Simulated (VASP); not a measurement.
Computed with PBE GGA, VASP's PBE PAW potentials (set 64) (plane waves; VASP).

A VASP calculation is set up with these files.

POSCAR:
```
PtTe2
1
    1.9994886970    -3.4632150997     0.0000000000
    1.9994886970     3.4632150997     0.0000000000
    0.0000000000    -0.0000000000     4.9060893462
Te Pt
2 1
Direct
  0.3333330000   0.6666670000   0.2741870893
  0.6666670000   0.3333330000   0.7258129107
  0.0000000000   1.0000000000   0.0000000000
```

INCAR:
```
EDIFFG  =  -0.02   # ionic stop
NSW  =  40   # most ionic steps
SIGMA  =  0.1   # width (eV)
IBRION  =  2
ISIF  =  3
ENCUT  =  500
PSTRESS  =  200
ISMEAR  =  1
PREC  =  Accurate
LREAL  =  .FALSE.
SYSTEM  =  PtTe2
LWAVE  =  .FALSE.
NELM  =  100   # most electronic steps
EDIFF  =  1E-6   # SCF stop (eV)
ALGO  =  Normal
LCHARG  =  .FALSE.
LASPH  =  .TRUE.
LMAXMIX  =  6   # l cut-off of mixed one-centre charges
GGA  =  PE   # PBE
```

**KPOINTS**
```
Automatic mesh
0
Gamma
9 9 6
0 0 0
```

POTCAR, in this order: Te Pt (PBE.64 set). Program: vasp_std.

What VASP printed:

OSZICAR:
```
...
DAV:   1    -0.162306851009E+02   -0.53449E+01   -0.62451E+01  2014   0.707E+01    0.131E+01
DAV:   2    -0.133805864909E+02    0.28501E+01   -0.12518E+01  1895   0.403E+01    0.930E+00
DAV:   3    -0.131125173260E+02    0.26807E+00   -0.89522E-01  1902   0.913E+00    0.547E+00
DAV:   4    -0.130248437254E+02    0.87674E-01   -0.13207E-01  2049   0.221E+00    0.320E+00
DAV:   5    -0.129899610671E+02    0.34883E-01   -0.10995E-01  2035   0.191E+00    0.187E+00
DAV:   6    -0.129897267722E+02    0.23429E-03   -0.12618E-02  2000   0.107E+00    0.101E+00
DAV:   7    -0.129895789186E+02    0.14785E-03   -0.12593E-03  2140   0.350E-01    0.469E-01
DAV:   8    -0.129894380501E+02    0.14087E-03   -0.32451E-04  1944   0.975E-02    0.258E-01
DAV:   9    -0.129894372340E+02    0.81615E-06   -0.72477E-06  2301   0.183E-02
   3 F= -.49839129E+01 E0= -.49833020E+01  d E =-.132681E+00
       N       E                     dE             d eps       ncg     rms          rms(c)
DAV:   1    -0.129720647615E+02    0.17373E-01   -0.14708E-02  2000   0.111E+00    0.203E-01
DAV:   2    -0.129714176051E+02    0.64716E-03   -0.41194E-03  1916   0.661E-01    0.110E-01
DAV:   3    -0.129712914216E+02    0.12618E-03   -0.36698E-04  1923   0.201E-01    0.567E-02
DAV:   4    -0.129712707207E+02    0.20701E-04   -0.70959E-05  1993   0.472E-02    0.186E-02
DAV:   5    -0.129712666687E+02    0.40520E-05   -0.18978E-05  2098   0.358E-02    0.192E-02
DAV:   6    -0.129712674649E+02   -0.79626E-06   -0.25788E-06  1538   0.143E-02
   4 F= -.49842720E+01 E0= -.49836572E+01  d E =-.133040E+00
       N       E                     dE             d eps       ncg     rms          rms(c)
DAV:   1    -0.129614850939E+02    0.97816E-02   -0.41947E-03  1993   0.588E-01    0.103E-01
DAV:   2    -0.129612920813E+02    0.19301E-03   -0.12806E-03  1923   0.367E-01    0.743E-02
DAV:   3    -0.129612549265E+02    0.37155E-04   -0.11358E-04  1944   0.112E-01    0.249E-02
DAV:   4    -0.129612494515E+02    0.54750E-05   -0.21336E-05  1972   0.264E-02    0.996E-03
DAV:   5    -0.129612488540E+02    0.59744E-06   -0.54234E-06  1965   0.183E-02
   5 F= -.49842988E+01 E0= -.49836844E+01  d E =-.133067E+00
       N       E                     dE             d eps       ncg     rms          rms(c)
DAV:   1    -0.129329921068E+02    0.28257E-01   -0.16770E+00  1937   0.920E+00    0.132E+00
DAV:   2    -0.129176892974E+02    0.15303E-01   -0.14011E-01  1958   0.361E+00    0.645E-01
DAV:   3    -0.129145880291E+02    0.31013E-02   -0.93434E-03  2203   0.100E+00    0.212E-01
DAV:   4    -0.129137843810E+02    0.80365E-03   -0.40316E-03  2021   0.384E-01    0.170E-01
DAV:   5    -0.129137526353E+02    0.31746E-04   -0.29430E-04  2287   0.150E-01    0.193E-01
DAV:   6    -0.129137570317E+02   -0.43964E-05   -0.14116E-05  2036   0.310E-02    0.130E-01
DAV:   7    -0.129137481920E+02    0.88396E-05   -0.29298E-05  1986   0.425E-02    0.181E-02
DAV:   8    -0.129137481022E+02    0.89847E-07   -0.23273E-06  1584   0.105E-02
   6 F= -.50138763E+01 E0= -.50134222E+01  d E =-.295775E-01
       N       E                     dE             d eps       ncg     rms          rms(c)
DAV:   1    -0.128792584644E+02    0.34490E-01   -0.58575E-01  1937   0.547E+00    0.746E-01
DAV:   2    -0.128743396927E+02    0.49188E-02   -0.46876E-02  1958   0.208E+00    0.392E-01
DAV:   3    -0.128732936837E+02    0.10460E-02   -0.30542E-03  2245   0.565E-01    0.131E-01
DAV:   4    -0.128730017224E+02    0.29196E-03   -0.13648E-03  2028   0.224E-01    0.102E-01
DAV:   5    -0.128729925239E+02    0.91985E-05   -0.98329E-05  2273   0.861E-02    0.117E-01
DAV:   6    -0.128729941164E+02   -0.15925E-05   -0.49664E-06  2014   0.190E-02    0.754E-02
DAV:   7    -0.128729903207E+02    0.37957E-05   -0.94576E-06  1993   0.241E-02    0.958E-03
DAV:   8    -0.128729902258E+02    0.94858E-07   -0.75373E-07   965   0.605E-03
   7 F= -.50191759E+01 E0= -.50186922E+01  d E =-.348771E-01
       N       E                     dE             d eps       ncg     rms          rms(c)
DAV:   1    -0.128705348041E+02    0.24555E-02   -0.16661E-03  1944   0.293E-01    0.398E-02
DAV:   2    -0.128705208229E+02    0.13981E-04   -0.13391E-04  1993   0.111E-01    0.205E-02
DAV:   3    -0.128705178990E+02    0.29239E-05   -0.86728E-06  2210   0.299E-02    0.709E-03
DAV:   4    -0.128705172564E+02    0.64257E-06   -0.36230E-06  1825   0.115E-02
   8 F= -.50191769E+01 E0= -.50186882E+01  d E =-.348781E-01
       N       E                     dE             d eps       ncg     rms          rms(c)
DAV:   1    -0.129408624956E+02   -0.70345E-01   -0.24409E-01  2070   0.416E+00    0.674E-01
DAV:   2    -0.129336328645E+02    0.72296E-02   -0.41112E-02  1979   0.202E+00    0.362E-01
DAV:   3    -0.129322299722E+02    0.14029E-02   -0.41118E-03  2056   0.643E-01    0.191E-01
DAV:   4    -0.129319211361E+02    0.30884E-03   -0.75699E-04  2077   0.163E-01    0.743E-02
DAV:   5    -0.129318555011E+02    0.65635E-04   -0.18507E-04  2119   0.105E-01    0.713E-02
DAV:   6    -0.129318566434E+02   -0.11423E-05   -0.30901E-05  1993   0.453E-02    0.317E-02
DAV:   7    -0.129318554905E+02    0.11529E-05   -0.64168E-06  1887   0.247E-02    0.175E-02
DAV:   8    -0.129318557590E+02   -0.26851E-06   -0.48949E-07   951   0.548E-03
   9 F= -.50190108E+01 E0= -.50185333E+01  d E =0.166096E-03
       N       E                     dE             d eps       ncg     rms          rms(c)
DAV:   1    -0.129024999727E+02    0.29356E-01   -0.68573E-02  2070   0.220E+00    0.361E-01
DAV:   2    -0.129004878518E+02    0.20121E-02   -0.11681E-02  1972   0.107E+00    0.189E-01
DAV:   3    -0.129000910665E+02    0.39679E-03   -0.11642E-03  2049   0.344E-01    0.974E-02
DAV:   4    -0.129000119313E+02    0.79135E-04   -0.22023E-04  2098   0.874E-02    0.380E-02
DAV:   5    -0.128999980124E+02    0.13919E-04   -0.52702E-05  2119   0.567E-02    0.371E-02
DAV:   6    -0.128999997909E+02   -0.17785E-05   -0.87638E-06  1972   0.238E-02    0.165E-02
DAV:   7    -0.128999991479E+02    0.64296E-06   -0.18480E-06  1056   0.134E-02
  10 F= -.50198198E+01 E0= -.50193381E+01  d E =-.642943E-03
       N       E                     dE             d eps       ncg     rms          rms(c)
DAV:   1    -0.128926150556E+02    0.73847E-02   -0.89469E-02  1909   0.219E+00    0.237E-01
DAV:   2    -0.128913008070E+02    0.13142E-02   -0.61427E-03  2168   0.725E-01    0.165E-01
DAV:   3    -0.128910654724E+02    0.23533E-03   -0.74890E-04  2035   0.260E-01    0.636E-02
DAV:   4    -0.128909874318E+02    0.78041E-04   -0.24732E-04  2224   0.110E-01    0.335E-02
DAV:   5    -0.128909853354E+02    0.20964E-05   -0.21701E-05  2175   0.397E-02    0.278E-02
DAV:   6    -0.128909852069E+02    0.12848E-06   -0.21220E-06  1528   0.103E-02
  11 F= -.50206327E+01 E0= -.50201486E+01  d E =-.812899E-03
       N       E                     dE             d eps       ncg     rms          rms(c)
DAV:   1    -0.128872587003E+02    0.37266E-02   -0.15151E-02  1909   0.901E-01    0.972E-02
DAV:   2    -0.128870323438E+02    0.22636E-03   -0.10598E-03  2154   0.301E-01    0.702E-02
DAV:   3    -0.128869923291E+02    0.40015E-04   -0.12737E-04  2042   0.107E-01    0.262E-02
DAV:   4    -0.128869795864E+02    0.12743E-04   -0.42929E-05  2224   0.456E-02    0.145E-02
DAV:   5    -0.128869793977E+02    0.18868E-06   -0.36809E-06  1921   0.163E-02
  12 F= -.50207060E+01 E0= -.50202279E+01  d E =-.886195E-03
       N       E                     dE             d eps       ncg     rms          rms(c)
DAV:   1    -0.128872616794E+02   -0.28209E-03   -0.72228E-05  1909   0.622E-02    0.912E-03
DAV:   2    -0.128872605862E+02    0.10933E-05   -0.45867E-06  2093   0.196E-02    0.338E-03
DAV:   3    -0.128872603900E+02    0.19618E-06   -0.66532E-07   944   0.768E-03
  13 F= -.50207060E+01 E0= -.50202273E+01  d E =-.886177E-03
```

### OUTCAR
```
------------------------ aborting loop because EDIFF is reached ----------------------------------------
  FORCE on cell =-STRESS in cart. coord.  units (eV):
  Direction    XX          YY          ZZ          XY          YZ          ZX
  --------------------------------------------------------------------------------------
  Total        7.8862135      7.8862038      7.8537581      0.0000000      0.0000000      0.0000000
  in kB      200.4998151    200.4995693    199.6746649      0.0000000      0.0000000      0.0000000
  external PRESSURE =       0.2246831 kB  Pullay stress =     200.0000000 kB
  volume of cell :       63.02
      direct lattice vectors                 reciprocal lattice vectors
     1.970861508 -3.413630173 -0.000000000     0.253696162 -0.146471637  0.000000000
     1.970861508  3.413630173 -0.000000000     0.253696162  0.146471637  0.000000000
    -0.000000000  0.000000000  4.683414162     0.000000000 -0.000000000  0.213519447
  FREE ENERGIE OF THE ION-ELECTRON SYSTEM (eV)
  ---------------------------------------------------
  free  energy   TOTEN  =       -12.8872603900 eV

  energy  without entropy=      -12.8858243815  energy(sigma->0) =      -12.88678172
  enthalpy is  TOTEN    =        -5.0207059970 eV   P V=        7.8665543930

 reached required accuracy - stopping structural energy minimisation
```
(Selected blocks of OUTCAR.)

File CONTCAR:
```
PtTe2
   1.00000000000000
     1.9708615075780767   -3.4136301732229279   -0.0000000000000000
     1.9708615075780767    3.4136301732229279   -0.0000000000000000
    -0.0000000000000000    0.0000000000000000    4.6834141623921157
  Te              Pt
     2     1
Direct
     0.3333330000000032    0.6666669999999968    0.2820629305609278
     0.6666669999999968    0.3333330000000032    0.7179370694390722
     0.0000000000000000    0.0000000000000000    0.0000000000000000
```

Energy and stress use the plane-wave basis of the starting cell.

The compound is PtTe2 in the 1T layered structure. This run relaxes it under an external pressure of 20 GPa. Symmetry was kept, so distortions that lower it aren't found.
